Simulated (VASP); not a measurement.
# InBiS3 (Pm-3m) in VASP: a series of runs

One crystal, InBiS3, is run at these levels: PBE; tasks: single point, relaxation of cell and atoms.

Program: VASP 6.6.1. These are calculated values, not measurements. Logs are shortened: lines on timing, memory, paths and dates and some standing lists are left out, and cuts for length are marked.

**1. The crystal as given**

Symmetry: Pm-3m, No. 221, cubic system. Conventional cell: a = 4.983 Å, b = 4.983 Å, c = 4.983 Å, α = 90.00°, β = 90.00°, γ = 90.00°. Around In (site symmetry m-3m) lie 6 S at 2.49 Å. Bi (site symmetry m-3m) is surrounded by 12 S at 3.52 Å. Around S (site symmetry 4/mmm) lie 2 In at 2.49 Å.

The cell was built by a generator and needn't be a form met in nature.

**2. Single point, PBE**

INCAR

```
PREC = Accurate
ENCUT = 520
EDIFF = 1E-6
ISMEAR = 0
SIGMA = 0.1
LREAL = F
LASPH = T
NELM = 100
ALGO = Normal
ISIF = 2
LWAVE = F
LCHARG = F
GGA = PE
NBANDS = 31
```

KPOINTS

```
Automatic mesh
0
Gamma
  8 8 8
```

POSCAR

```
InBiS3
1.0
    4.9832116067      0.0000000000      0.0000000000
    0.0000000000      4.9832116067      0.0000000000
    0.0000000000      0.0000000000      4.9832116067
In Bi S
1 1 3
Direct
    0.0000000000      0.0000000000      0.0000000000
    0.5000000000      0.5000000000      0.5000000000
    0.5000000000      0.0000000000      0.0000000000
    0.0000000000      0.5000000000      0.0000000000
    0.0000000000      0.0000000000      0.5000000000
```

Potentials or basis: VASP PAW PBE potentials, release 64 (In_d, Bi_d, S).

Launch:

```console
> cat potpaw_PBE.64/In_d/POTCAR potpaw_PBE.64/Bi_d/POTCAR potpaw_PBE.64/S/POTCAR > POTCAR
> mpirun -np 1 vasp_std > vasp.out
```

OUTCAR:

```text
PREC = Accurate
   ENCUT = 520
   EDIFF = 1E-6
   ISMEAR = 0
   LREAL = F
   LASPH = T
   NELM = 100
   ISIF = 2
   GGA = PE

 ion  position               nearest neighbor table
   1  0.000  0.000  0.000-   3 2.49   4 2.49   5 2.49   5 2.49   4 2.49   3 2.49
   2  0.500  0.500  0.500-
   3  0.500  0.000  0.000-   1 2.49   1 2.49
   4  0.000  0.500  0.000-   1 2.49   1 2.49
   5  0.000  0.000  0.500-   1 2.49   1 2.49

  LATTYP: Found a simple cubic cell.
 ALAT       =     4.9832116067

  Lattice vectors:

 A1 = (   4.9832116067,   0.0000000000,   0.0000000000)
 A2 = (   0.0000000000,   4.9832116067,   0.0000000000)
 A3 = (   0.0000000000,   0.0000000000,   4.9832116067)

Analysis of symmetry for initial positions (statically):
=====================================================================
 Subroutine PRICEL returns:
 Original cell was already a primitive cell.

 Routine SETGRP: Setting up the symmetry group for a
 simple cubic supercell.

 Subroutine GETGRP returns: Found 48 space group operations
 (whereof 48 operations were pure point group operations)
 out of a pool of 48 trial point group operations.

The static configuration has the point symmetry O_h .

Analysis of symmetry for dynamics (positions and initial velocities):
=====================================================================
 Subroutine PRICEL returns:
 Original cell was already a primitive cell.

 Routine SETGRP: Setting up the symmetry group for a
 simple cubic supercell.

 Subroutine GETGRP returns: Found 48 space group operations
 (whereof 48 operations were pure point group operations)
 out of a pool of 48 trial point group operations.

The dynamic configuration has the point symmetry O_h .

 Subroutine INISYM returns: Found 48 space group operations
 (whereof 48 operations are pure point group operations),
 and found     1 'primitive' translations

----------------------------------------------------------------------------------------

                                     Primitive cell

  volume of cell :     123.7451

  direct lattice vectors                    reciprocal lattice vectors
     4.983211607  0.000000000  0.000000000     0.200673798  0.000000000  0.000000000
     0.000000000  4.983211607  0.000000000     0.000000000  0.200673798  0.000000000
     0.000000000  0.000000000  4.983211607     0.000000000  0.000000000  0.200673798

  length of vectors
     4.983211607  4.983211607  4.983211607     0.200673798  0.200673798  0.200673798

  position of ions in fractional coordinates (direct lattice)
     0.000000000  0.000000000  0.000000000
     0.500000000  0.500000000  0.500000000
     0.500000000  0.000000000  0.000000000
     0.000000000  0.500000000  0.000000000
     0.000000000  0.000000000  0.500000000

  ion indices of the primitive-cell ions
   primitive index   ion index
                 1           1
                 2           2
                 3           3
                 4           4
                 5           5

----------------------------------------------------------------------------------------

 KPOINTS: Automatic mesh

Automatic generation of k-mesh.
 Grid dimensions read from file:
 generate k-points for:    8    8    8

 Generating k-lattice:

  Cartesian coordinates                     Fractional coordinates (reciprocal lattice)
     0.025084225  0.000000000  0.000000000     0.125000000  0.000000000  0.000000000
     0.000000000  0.025084225  0.000000000     0.000000000  0.125000000  0.000000000
     0.000000000  0.000000000  0.025084225     0.000000000  0.000000000  0.125000000

  Length of vectors
     0.025084225  0.025084225  0.025084225

  Shift w.r.t. Gamma in fractional coordinates (k-lattice)
     0.000000000  0.000000000  0.000000000

 Subroutine IBZKPT returns following result:
 ===========================================

 Found     35 irreducible k-points:

 Following reciprocal coordinates:
            Coordinates               Weight
  0.000000  0.000000  0.000000      1.000000
  0.125000  0.000000  0.000000      6.000000
  0.250000  0.000000  0.000000      6.000000
  0.375000  0.000000  0.000000      6.000000
  0.500000  0.000000  0.000000      3.000000
  0.125000  0.125000  0.000000     12.000000
[... 16 lines left out ...]
  0.375000  0.375000  0.125000     24.000000
  0.500000  0.375000  0.125000     24.000000
 [... further k-points ...]
   k-points           NKPTS =     35   k-points in BZ     NKDIM =     35   number of bands    NBANDS=     31
   number of dos      NEDOS =    301   number of ions     NIONS =      5
   total plane-waves  NPLWV =  64000
   dimension x,y,z NGX =    40 NGY =   40 NGZ =   40
   dimension x,y,z NGXF=    80 NGYF=   80 NGZF=   80
   ions per type =               1   1   3
   NGX,Y,Z   is equivalent  to a cutoff of  13.34, 13.34, 13.34 a.u.
   NGXF,Y,Z  is equivalent  to a cutoff of  26.69, 26.69, 26.69 a.u.
 SYSTEM =  unknown system
   PREC   = accura    normal or accurate (medium, high low for compatibility)
   ISTART =      0    job   : 0-new  1-cont  2-samecut
   ICHARG =      2    charge: 1-file 2-atom 10-const
   ISPIN  =      1    spin polarized calculation?
   LNONCOLLINEAR =      F non collinear calculations
   LSORBIT =      F    spin-orbit coupling
   LASPH  =      T    aspherical Exc in radial PAW
   ENCUT  =  520.0 eV  38.22 Ry    6.18 a.u.   9.27  9.27  9.27*2*pi/ulx,y,z
   NELM   =    100;   NELMIN=  2; NELMDL= -5     # of ELM steps
   EDIFF  = 0.1E-05   stopping-criterion for ELM
   LREAL  =      F    real-space projection
   EDIFFG = 0.1E-04   stopping-criterion for IOM
   NSW    =      0    number of steps for IOM
   IBRION =     -1    ionic relax: 0-MD 1-quasi-New 2-CG
   NFREE  =      0    steps in history (QN), initial steepest desc. (CG)
   ISIF   =      2    stress and relaxation
   ISYM   =      2    0-nonsym 1-usesym 2-fastsym
   POTIM  = 0.5000    time-step for ionic-motion
   TEBEG  =    0.0;   TEEND  =   0.0 temperature during run
   PSTRESS=    0.0 pullay stress
   NELECT =      46.0000    total number of electrons
   NUPDOWN=      -1.0000    fix difference up-down
   EMIN   =  10.00;   EMAX   =-10.00  energy-range for DOS
   EFERMI =   0.00;   METHOD = LEGACY
   ISMEAR =     0;   SIGMA  =   0.10  broadening in eV -4-tet -1-fermi 0-gaus
   EFERMI_NEDOS =   21; number of points for ismear=-14 and -15
   IALGO  =     38    algorithm
   IMIX   =      4    mixing-type and parameters
     AMIX     =   0.40;   BMIX     =  1.00
     AMIX_MAG =   1.60;   BMIX_MAG =  1.00
  volume/ion in A,a.u.               =      24.75       167.01
  Fermi-wavevector in a.u.,A,eV,Ry     =   1.177113  2.224421 18.852161  1.385595
  Thomas-Fermi vector in A             =   2.313465
   LORBIT       =      0    0 simple, 1 ext, 2 COOP (PROOUT), +10 PAW based schemes
   GGA     = PE    functional components
   LHFCALC =     F    Hartree Fock is set to
   AEXX    =    0.0000 exact exchange contribution
   IVDW    =     0    specifies the selected vdW correction
   LEPSILON=     F    determine dielectric tensor
   LRPA    =     F    only Hartree local field effects (RPA)
 non-spin polarized calculation
 Gauss-broadening in eV      SIGMA  =   0.10
  energy-cutoff  :      520.00
  volume of cell :      123.75
 maximum number of plane-waves:      3362
 NGX is ok and might be reduce to    40
   NGX = 19   NGY = 19   NGZ = 19

 number of electron      46.0000015 magnetization

 Free energy of the ion-electron system (eV)
  ---------------------------------------------------
  ext. energy  EPLUGINS =         0.00000000
  ---------------------------------------------------
  free energy    TOTEN  =       -17.82522924 eV

  energy without entropy =      -17.80939792  energy(sigma->0) =      -17.81731358

 E-fermi :   5.0693     XC(G=0):  -9.6667

 val. band max:        5.0236582017   @ k =   0.5000   0.3750   0.2500
 cond. band min:       5.0758802511   @ k =   0.5000   0.3750   0.0000
 fundamental gap:      0.0522220494
 Fermi energy:         5.0692928616

 k-point     1 :       0.0000    0.0000    0.0000
  band No.  band energies     occupation
      1     -18.8520      2.00000
      2     -18.8520      2.00000
      3     -18.8465      2.00000
      4     -18.8465      2.00000
      5     -18.8465      2.00000
      6      -9.5680      2.00000
[... 23 lines left out ...]
     30      11.0658      0.00000
     31      11.0658      0.00000

 k-point     2 :       0.1250    0.0000    0.0000
  band No.  band energies     occupation
      1     -18.8520      2.00000
      2     -18.8517      2.00000
      3     -18.8466      2.00000
      4     -18.8466      2.00000
      5     -18.8465      2.00000
      6      -9.5677      2.00000
[... 23 lines left out ...]
     30      11.1403      0.00000
     31      11.3837      0.00000

 k-point     3 :       0.2500    0.0000    0.0000
  band No.  band energies     occupation
      1     -18.8519      2.00000
      2     -18.8510      2.00000
      3     -18.8468      2.00000
      4     -18.8468      2.00000
      5     -18.8465      2.00000
      6      -9.5669      2.00000
[... 23 lines left out ...]
     30      11.3598      0.00000
     31      12.1937      0.00000

 k-point     4 :       0.3750    0.0000    0.0000
  band No.  band energies     occupation
      1     -18.8519      2.00000
      2     -18.8503      2.00000
      3     -18.8471      2.00000
      4     -18.8471      2.00000
      5     -18.8465      2.00000
      6      -9.5661      2.00000
[... 23 lines left out ...]
     30      12.1017      0.00000
     31      12.6985      0.00000

 k-point     5 :       0.5000    0.0000    0.0000
  band No.  band energies     occupation
      1     -18.8518      2.00000
      2     -18.8500      2.00000
      3     -18.8472      2.00000
      4     -18.8472      2.00000
      5     -18.8465      2.00000
      6      -9.5658      2.00000
[... 23 lines left out ...]
     30      12.6083      0.00000
     31      12.7868      0.00000
[... 542 lines left out ...]
     30      12.4251      0.00000
     31      12.6064      0.00000

 k-point    22 :       0.5000    0.2500    0.1250
  band No.  band energies     occupation
      1     -18.8509      2.00000
      2     -18.8495      2.00000
      3     -18.8476      2.00000
      4     -18.8473      2.00000
      5     -18.8469      2.00000
      6      -9.4811      2.00000
[... 23 lines left out ...]
     30      12.6790      0.00000
     31      12.7724      0.00000

 k-point    23 :       0.3750    0.3750    0.1250
  band No.  band energies     occupation
      1     -18.8507      2.00000
      2     -18.8493      2.00000
      3     -18.8477      2.00000
      4     -18.8471      2.00000
      5     -18.8471      2.00000
      6      -9.4630      2.00000
[... 23 lines left out ...]
     30      12.4633      0.00000
     31      13.0218      0.00000

 k-point    24 :       0.5000    0.3750    0.1250
  band No.  band energies     occupation
      1     -18.8506      2.00000
      2     -18.8491      2.00000
      3     -18.8478      2.00000
      4     -18.8472      2.00000
      5     -18.8471      2.00000
      6      -9.4582      2.00000
[... 23 lines left out ...]
     30      12.5136      0.00000
     31      13.2439      0.00000

 [... further k-points ...]
[... 5 lines left out ...]
  --------------------------------------------------------------------------------------
  -------------------------------------------------------------------------------------
  Total       -0.0157340     -0.0157340     -0.0157340      0.0000000      0.0000000     -0.0000000
  in kB       -0.2037142     -0.2037142     -0.2037142      0.0000000      0.0000000     -0.0000000
  external PRESSURE =      -0.2037142 kB  Pullay stress =       0.0000000 kB

 VOLUME and BASIS-vectors are now :
 -----------------------------------------------------------------------------
  energy-cutoff  :      520.00
  volume of cell :      123.75
      direct lattice vectors                 reciprocal lattice vectors
     4.983211607  0.000000000  0.000000000     0.200673798  0.000000000  0.000000000
     0.000000000  4.983211607  0.000000000     0.000000000  0.200673798  0.000000000
     0.000000000  0.000000000  4.983211607     0.000000000  0.000000000  0.200673798

 POSITION                                       TOTAL-FORCE (eV/Angst)
 -----------------------------------------------------------------------------------
      0.00000      0.00000      0.00000         0.000000      0.000000      0.000000
      2.49161      2.49161      2.49161         0.000000      0.000000      0.000000
      2.49161      0.00000      0.00000         0.000000      0.000000      0.000000
      0.00000      2.49161      0.00000         0.000000      0.000000      0.000000
      0.00000      0.00000      2.49161         0.000000      0.000000      0.000000
 -----------------------------------------------------------------------------------
    total drift:                               -0.000000      0.000000     -0.000000

  FREE ENERGIE OF THE ION-ELECTRON SYSTEM (eV)
  ---------------------------------------------------
  free  energy   TOTEN  =       -17.8252292374 eV

  energy  without entropy=      -17.8093979185  energy(sigma->0) =      -17.81731358
```

Run time: 73 s. Hardware: 1 thread of Intel Xeon 6975P-C (Granite Rapids), shared host; peak memory 0.31 GiB.

Results:

```
Free energy            : -17.8252 eV
Pressure               : 0.0 GPa
Band gap on the k mesh : none (metal or under the smearing width)
```

Levels at points of the mesh, in eV from the Fermi level:
```tsv
k point	band 20	band 21	band 22	band 23	band 24	band 25	band 26	band 27
(0.00, 0.00, 0.00)	-1.45	-1.04	-1.04	-1.04	-0.48	2.05	2.05	2.05
(0.50, 0.00, 0.00)	-1.65	-1.48	-0.85	-0.85	-0.47	1.21	1.21	3.66
(0.50, 0.50, 0.00)	-1.56	-1.56	-0.26	-0.22	0.11	1.49	1.49	5.39
(0.50, 0.50, 0.50)	-0.19	0.13	0.13	0.13	2.24	2.24	2.24	4.41
```

Caveat: spin-orbit coupling is left out, which moves the levels of the heavy elements.

[end of part 1 of 2]
